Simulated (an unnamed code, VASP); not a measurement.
# TePtS in two plane-wave programs, part 3 of 3

Wanted: the spread between two codes on one cell, functional and k mesh. The cell is taken from a series of runs on this material, whose earlier steps may have relaxed, scaled, displaced or heated it; both programs get it as it stands.

VASP 6.6.1 and the unnamed code.

So far: Starting point; the unnamed code: zone-centre phonons, PBE, pair 1; VASP: zone-centre phonons, PBE, pair 1; Comparison.

### 5. VASP: zone-centre phonons, PBE, pair 2

Level of this step: PBE; plane waves and PAW (Pt, S, Te) (VASP).

Second derivatives magnify differences that forces hide, and they need a tight electronic threshold.

File INCAR:

```
SYSTEM = TePtS
PREC = Accurate
ENCUT = 500
EDIFF = 1E-08
NELM = 120
ISMEAR = 0
SIGMA = 0.01
LREAL = .FALSE.
ALGO = Normal
GGA = PE
NBANDS = 17
LASPH = .TRUE.
LORBIT = 11
LWAVE = .FALSE.
LCHARG = .FALSE.
ISIF = 2
IBRION = 8
GGA_COMPAT = .FALSE.
EFERMI = MIDGAP
NELMDL = -8
KPAR = 2
```

File POSCAR:

```
TePtS
1.0
    3.8106982977      0.0000000000      0.0000000000
   -1.9053491489      3.2011566861      0.0000000000
    0.0000000000      0.0000000000     30.0000000000
Pt S Te
1 1 1
Direct
    0.0006342122      0.0012684244      0.3351569484
    0.3363978740      0.6727957481      0.3755787036
    0.6629679138      0.3259358275      0.2859310146
```

File KPOINTS:

```
Automatic mesh
0
Gamma
9 9 1
0 0 0
```

The projector-augmented-wave data sets are Pt, S and Te (PBE family, release 64).

Run with:

```bash
> mpirun -np 2 vasp_std
```

Numbers of over 12 decimals in the logs are rounded to 6 here.

The program printed:

```text
[... set-up lines as in an earlier step ...]
 entering main loop
       N       E                     dE             d eps       ncg     rms          rms(c)
DAV:   1     0.168004554304E+03    0.16800E+03   -0.65553E+03   850   0.869E+02
DAV:   2     0.417685904849E+01   -0.16383E+03   -0.15584E+03  1436   0.156E+02
DAV:   3    -0.148642752869E+02   -0.19041E+02   -0.18918E+02  1055   0.669E+01
DAV:   4    -0.152221513904E+02   -0.35788E+00   -0.35732E+00  1213   0.111E+01
[...]
DAV:  30    -0.141804694293E+02   -0.19437E-07    0.20755E-10   881   0.346E-05    0.188E-05
DAV:  31    -0.141804694585E+02   -0.29146E-07    0.76556E-11   764   0.330E-05    0.242E-05
DAV:  32    -0.141804694658E+02   -0.73871E-08    0.24906E-10   878   0.177E-05
   1 F= -.14180469E+02 E0= -.14180469E+02  d E =0.000000E+00
 Linear response reoptimize wavefunctions to high precision
DAV:   1    -0.141804694701E+02   -0.42169E-08    0.26234E-10   814   0.103E-05
DAV:   2    -0.141804694701E+02    0.27285E-11    0.27098E-10  1008   0.266E-06
 Linear response DOF=           9
 Linear response progress:
[...]
RMM:  11    -0.393890093411E-01    0.22929E-07    0.23945E-09  1540   0.572E-05    0.112E-05
RMM:  12    -0.393890209431E-01   -0.11602E-07   -0.16658E-09  1585   0.199E-05    0.490E-06
RMM:  13    -0.393890279814E-01   -0.70383E-08    0.80637E-09  1549   0.150E-05    0.220E-06
 first order change of Fermi-energy  -0.40984E+00
 force on displaced ion       3 direction 2 :   0.000  -8.528  -0.100
 Linear response progress:
  Degree of freedom:   9/  9
       N       E                     dE             d eps       ncg     rms          rms(c)
RMM:   1    -0.799309568027E-01   -0.79931E-01    0.27351E-02  1995   0.104E+00
RMM:   2    -0.791561529621E-01    0.77480E-03   -0.14619E-03  1400   0.215E-01    0.144E-01
RMM:   3    -0.789665808247E-01    0.18957E-03   -0.16728E-04  1499   0.675E-02    0.963E-02
RMM:   4    -0.789002446893E-01    0.66336E-04   -0.14946E-04  1545   0.540E-02    0.435E-02
[...]
RMM:  16    -0.788907295419E-01    0.16752E-07   -0.18812E-07  1697   0.110E-04    0.244E-05
RMM:  17    -0.788907900445E-01   -0.60503E-07    0.35211E-09  1672   0.630E-05    0.521E-06
RMM:  18    -0.788907996067E-01   -0.95622E-08    0.59178E-08  1607   0.276E-05    0.404E-06
 first order change of Fermi-energy   0.12934E+00
 force on displaced ion       3 direction 3 :   0.000  -0.103  -9.490
 Linear response finished
```

OUTCAR, selected parts (step 5):

```text
  Total        0.2838928      1.3857488     -0.1072748     -0.0000000     -0.0024835      0.0000000
  in kB        1.2428886      6.0668370     -0.4696512     -0.0000000     -0.0108728      0.0000000
  external PRESSURE =       2.2800248 kB  Pullay stress =       0.0000000 kB

 POSITION                                       TOTAL-FORCE (eV/Angst)
 -----------------------------------------------------------------------------------
     -0.00000      0.00406     10.05471         0.000000     -0.000300     -0.001072
     -0.00000      2.15372     11.26736         0.000000     -0.000789     -0.029857
      1.90535      1.04337      8.57793        -0.000000      0.001089      0.030929
 -----------------------------------------------------------------------------------
    total drift:                               -0.000000      0.000167     -0.000262

[... 1 part as in an earlier step ...]

[... 1 further part left out ...]
```

### 6. The unnamed code: zone-centre phonons, PBE, pair 2

The same cell, functional and mesh now go to the unnamed code, which takes its cutoff from its data sets.

The cell is taken from a series of runs on this material, whose earlier steps may have relaxed, scaled, displaced or heated it; both programs get it as it stands.

File input.yaml:

```yaml
crystal:
  lattice:
    - [3.8106982977, 0.0, 0.0]
    - [-1.9053491489, 3.2011566861, 0.0]
    - [0.0, 0.0, 30.0]
  atoms:
    - { symbol: Pt, position: [0.0006342122, 0.0012684244, 0.3351569484] }
    - { symbol: S, position: [0.3363978741, 0.6727957481, 0.3755787036] }
    - { symbol: Te, position: [0.6629679138, 0.3259358275, 0.2859310146] }
  periodic: [true, true, false]
kpoints:
  mp_grid: { grid: [9, 9, 1] }
hamiltonian:
  xc: pbe
  pseudopotentials: { kind: paw, paw: { folder: soft_1 } }
scf:
  occupations: { method: fixed }
output:
  eigenvalues: true
phonons:
  method: dfpt
```

Run with:

```bash
> dft run input.yaml --threads 4 --pin off --max-ram 16384MiB --backend cpu --events-out ev --progress --plain --runs-dir out
```

The program printed:

```text
[...]
Crystal: 3 atoms, lattice volume = 365.959 Å³
Basis set: ecut = 420 eV, 7169 PW (Γ), exchange–correlation on 54×54×432 points (8 copies of the dense FFT grid, shifted against one another)
Bands: 24, of which v1, the nominal top of the filled ones, is band 20 counted from 1 (19 counted from 0)
Symmetry: 2 space group operations
k-points: 25 of 81 (time reversal used)
[...]
k-point 2: bands = [... 16 lower, -7.8018, -6.3139, -5.9103, -5.5960, -4.3152, -3.1241, -0.6762, -0.2351]
  k-point 24: bands = [... 16 lower, -8.0186, -7.2675, -7.0092, -5.9068, -4.3806, -3.5770, -0.1205, 0.5951]
  ° read free of the cell's end (the report's vacuum.weakly_bound_levels)
[...]
ASR residual: 2.033e-4 → 0.000e0 eV/Å²; symmetrization residual: 1.797e-5 eV/Å²
  ASR residual per site (eV/Å²): 2.03e-4 6.45e-5 2.02e-5
  Γ frequencies (cm⁻¹): 0.00 0.00 0.00 166.78 167.71 177.43 244.79 256.22 291.45
[...]
[key lines of the parts left out:]
SCF converged after 17 iterations
Free energy (F): -20407.627102 eV
Fermi energy:    -5.381769 eV
```

It took 82 s on 4 threads of Arm Neoverse V1, shared host; peak memory 1.3 GiB.

### 7. Differences

What differs besides the data sets and the points named for the pairs above, as far as they apply: the data sets hold 40 valence electrons in the unnamed code (on its PAW soft_1 files) and 22 in VASP. Total energies have different zeros and are not compared.

Both answers:

| quantity | unnamed code | VASP | difference |
| --- | --- | --- | --- |
| optical mode 1 (cm⁻¹) | 166.8 | 166.3 | +0.31 % |
| optical mode 2 (cm⁻¹) | 167.7 | 167.2 | +0.28 % |
| optical mode 3 (cm⁻¹) | 177.4 | 177.5 | -0.03 % |
| optical mode 4 (cm⁻¹) | 244.8 | 243.9 | +0.38 % |
| optical mode 5 (cm⁻¹) | 256.2 | 255.3 | +0.36 % |
| optical mode 6 (cm⁻¹) | 291.4 | 291.0 | +0.15 % |

Modes are paired by rising frequency, not by their patterns, so a pair may set unlike modes beside each other; they are those without the splitting of longitudinal modes. Where the cell holds vacuum, a pressure given here is an average over it and none of the material.

### 8. The unnamed code: zone-centre phonons, PBE, pair 3

Second derivatives magnify differences that forces hide, and they need a tight electronic threshold.

The cell is taken from a series of runs on this material, whose earlier steps may have relaxed, scaled, displaced or heated it; both programs get it as it stands.

input.yaml, the sections that differ from step 6:

```yaml
crystal:
  lattice:
    - [3.7344843318, 0.0, 0.0]
    - [-1.8672421659, 3.300161532, 0.0]
    - [0.0, 0.0, 30.0]
  atoms:
    - { symbol: Pt, position: [-0.0004565346, -0.0009130691, 0.3350944909] }
    - { symbol: S, position: [0.3314657349, 0.6629314698, 0.3752329487] }
    - { symbol: Te, position: [0.6689907997, 0.3379815993, 0.286339227] }
  periodic: [true, true, false]
# kpoints, hamiltonian, scf, output, phonons: as in step 6
```

The program printed:

```text
[...]
Crystal: 3 atoms, lattice volume = 369.732 Å³
Basis set: ecut = 420 eV, 7233 PW (Γ), exchange–correlation on 54×54×432 points (8 copies of the dense FFT grid, shifted against one another)
Bands: 24, of which v1, the nominal top of the filled ones, is band 20 counted from 1 (19 counted from 0)
Symmetry: 2 space group operations
k-points: 25 of 81 (time reversal used)
[...]
k-point 2: bands = [... 16 lower, -7.8755, -6.3747, -5.7911, -5.6734, -4.3716, -3.0620, -0.7204, -0.1694]
  k-point 24: bands = [... 16 lower, -7.8912, -7.3198, -7.0530, -5.8702, -4.4154, -3.4778, -0.2661, 0.5753]
  ° read free of the cell's end (the report's vacuum.weakly_bound_levels)
[...]
ASR residual: 4.148e-5 → 0.000e0 eV/Å²; symmetrization residual: 1.534e-5 eV/Å²
  ASR residual per site (eV/Å²): 9.40e-6 4.15e-5 2.19e-5
  Γ frequencies (cm⁻¹): 0.00 0.00 0.00 167.13 167.72 177.71 243.63 251.36 289.45
[...]
[key lines of the parts left out:]
SCF converged after 17 iterations
Free energy (F): -20407.640048 eV
Fermi energy:    -5.463433 eV
```

Run time: 84 s. Hardware: 4 threads of Arm Neoverse V1, shared host; peak memory 1.3 GiB.

### 9. VASP: zone-centre phonons, PBE, pair 3

The same cell, functional and mesh now go to VASP, with its own data sets.

INCAR is that of step 5.

File POSCAR:

```
TePtS
1.0
    3.7344843318      0.0000000000      0.0000000000
   -1.8672421659      3.3001615320      0.0000000000
    0.0000000000      0.0000000000     30.0000000000
Pt S Te
1 1 1
Direct
    0.9995434654      0.9990869309      0.3350944909
    0.3314657349      0.6629314698      0.3752329487
    0.6689907996      0.3379815993      0.2863392270
```

KPOINTS is that of step 5.

Run with:

```bash
> mpirun -np 2 vasp_std
```

The program printed:

```text
[... set-up lines as in an earlier step ...]
 entering main loop
       N       E                     dE             d eps       ncg     rms          rms(c)
DAV:   1     0.168104993386E+03    0.16810E+03   -0.65103E+03   850   0.867E+02
DAV:   2     0.487329717158E+01   -0.16323E+03   -0.15498E+03  1415   0.151E+02
DAV:   3    -0.149012325133E+02   -0.19775E+02   -0.19613E+02  1115   0.677E+01
DAV:   4    -0.152351397286E+02   -0.33391E+00   -0.33339E+00  1158   0.108E+01
[...]
DAV:  29    -0.141930332910E+02   -0.67687E-07   -0.20103E-10   871   0.620E-05    0.601E-05
DAV:  30    -0.141930333284E+02   -0.37397E-07    0.10470E-11   762   0.448E-05    0.402E-05
DAV:  31    -0.141930333381E+02   -0.96445E-08    0.22698E-10   894   0.199E-05
   1 F= -.14193033E+02 E0= -.14193033E+02  d E =0.000000E+00
 Linear response reoptimize wavefunctions to high precision
DAV:   1    -0.141930333461E+02   -0.80081E-08    0.23365E-10   806   0.204E-05
DAV:   2    -0.141930333460E+02    0.33651E-10    0.25908E-10  1016   0.559E-06
 Linear response DOF=           9
 Linear response progress:
[...]
RMM:  11    -0.400686159778E-01    0.14400E-07    0.69172E-09  1533   0.649E-05    0.869E-06
RMM:  12    -0.400686303922E-01   -0.14414E-07   -0.74757E-09  1601   0.230E-05    0.403E-06
RMM:  13    -0.400686381760E-01   -0.77838E-08   -0.59263E-09  1541   0.173E-05    0.172E-06
 first order change of Fermi-energy   0.41004E+00
 force on displaced ion       3 direction 2 :   0.000  -8.450   0.059
 Linear response progress:
  Degree of freedom:   9/  9
       N       E                     dE             d eps       ncg     rms          rms(c)
RMM:   1    -0.794851493138E-01   -0.79485E-01    0.27128E-02  1988   0.104E+00
RMM:   2    -0.786886427964E-01    0.79651E-03   -0.14327E-03  1395   0.213E-01    0.143E-01
RMM:   3    -0.784968045061E-01    0.19184E-03   -0.15867E-04  1486   0.659E-02    0.962E-02
RMM:   4    -0.784187357803E-01    0.78069E-04   -0.14014E-04  1546   0.536E-02    0.394E-02
[...]
RMM:  19    -0.784180708552E-01   -0.16596E-07    0.13095E-08  1663   0.396E-05    0.338E-06
RMM:  20    -0.784180835358E-01   -0.12681E-07    0.46157E-08  1574   0.257E-05    0.162E-06
RMM:  21    -0.784180828566E-01    0.67912E-09    0.14340E-08  1563   0.231E-05    0.155E-06
 first order change of Fermi-energy   0.14400E+00
 force on displaced ion       3 direction 3 :  -0.000   0.058  -9.513
 Linear response finished
```

Hardware: 2 MPI ranks of Intel Xeon Platinum 8259CL at 2.50GHz (Skylake/Cascade Lake), shared host.

OUTCAR, selected parts (step 9):

```text
  Total        0.8860368      0.1446467     -0.1053651      0.0000000      0.0016100      0.0000000
  in kB        3.8395049      0.6268043     -0.4565834      0.0000000      0.0069768      0.0000000
  external PRESSURE =       1.3365753 kB  Pullay stress =       0.0000000 kB

 POSITION                                       TOTAL-FORCE (eV/Angst)
 -----------------------------------------------------------------------------------
      1.86724      3.29715     10.05283         0.000000      0.000077     -0.000581
      0.00000      2.18778     11.25699        -0.000000      0.000523     -0.029561
      1.86724      1.11539      8.59018         0.000000     -0.000600      0.030142
 -----------------------------------------------------------------------------------
    total drift:                               -0.000000      0.000123     -0.000381

[... 1 part as in an earlier step ...]

[... 1 further part left out ...]
```

### 10. Comparison

What differs besides the data sets and the points named for the pairs above, as far as they apply: the data sets hold 40 valence electrons in the unnamed code (on its PAW soft_1 files) and 22 in VASP. Total energies have different zeros and are not compared.

Both answers:

| quantity | unnamed code | VASP | difference |
| --- | --- | --- | --- |
| optical mode 1 (cm⁻¹) | 167.1 | 166.6 | +0.31 % |
| optical mode 2 (cm⁻¹) | 167.7 | 167.2 | +0.32 % |
| optical mode 3 (cm⁻¹) | 177.7 | 177.7 | -0.02 % |
| optical mode 4 (cm⁻¹) | 243.6 | 242.6 | +0.41 % |
| optical mode 5 (cm⁻¹) | 251.4 | 250.2 | +0.45 % |
| optical mode 6 (cm⁻¹) | 289.4 | 289.1 | +0.13 % |

Modes are paired by rising frequency, not by their patterns, so a pair may set unlike modes beside each other; they are those without the splitting of longitudinal modes. Where the cell holds vacuum, a pressure given here is an average over it and none of the material.

### 11. Results

| Quantity | Value |
| --- | --- |
| r.m.s. difference of the optical zone-centre modes, each program's sorted by frequency (zone-centre phonons, PBE, pair 1) | 0.72 cm⁻¹ |
| r.m.s. difference of the optical zone-centre modes, each program's sorted by frequency (zone-centre phonons, PBE, pair 2) | 0.63 cm⁻¹ |
| r.m.s. difference of the optical zone-centre modes, each program's sorted by frequency (zone-centre phonons, PBE, pair 3) | 0.70 cm⁻¹ |

The r.m.s. difference of the optical zone-centre modes, each program's sorted by frequency is 0.72 cm⁻¹ (zone-centre phonons, PBE, pair 1). The data sets hold unlike numbers of valence electrons (40 in the unnamed code and 22 in VASP), so part of the differences may come from the potentials. Such differences can come from data sets, numerical settings and the points named under the comparisons, not from the functional's error against experiment.

[Lines on the potential files, build, host, timing and source positions are cut from VASP's logs without a mark.]

[Logs are printed without paths, hosts, clocks, repeated set-up lines and the standing remarks that a program may print on its own settings, such as how far it seeks lower states.]

[Hosts, paths, dates, database ids (printed as entryN), source tags and the programs' standing remarks are cut or masked in the printed files.]

[VASP runs that did not converge can be left out without a line of their own.]
